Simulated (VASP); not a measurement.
Input:

```
MgSe
1.0
    0.00000     2.96893     2.96893
    2.96893     0.00000     2.96893
    2.96893     2.96893     0.00000
Mg Se
1 1
Direct
  0.00000   0.00000   0.00000
  0.25000   0.25000   0.25000
```

These are r2SCAN meta-GGA, VASP's PBE PAW potentials (set 64) (plane waves; VASP) values and carry that method's errors. Run with 400 eV cut-off, 10×10×10 Γ-centred mesh, Gaussian smearing of 0.010 eV, potentials Mg Se.

Q: What does the run give for the energy per atom (σ→0), band gap (on the k-mesh) with the smallest direct gap where there is one?

A: 
* **band gap (on the k-mesh)**: 3.34 eV
* **smallest direct gap (on the k-mesh)**: 3.34 eV
* **energy per atom (σ→0)**: -10.698 eV/atom

Total energies compare only between runs with the same potentials, cut-off and functional.

The structure comes from a computed database's MgSe entry (F-43m); how it stands against other phases isn't given here. The cell was not relaxed at this level.
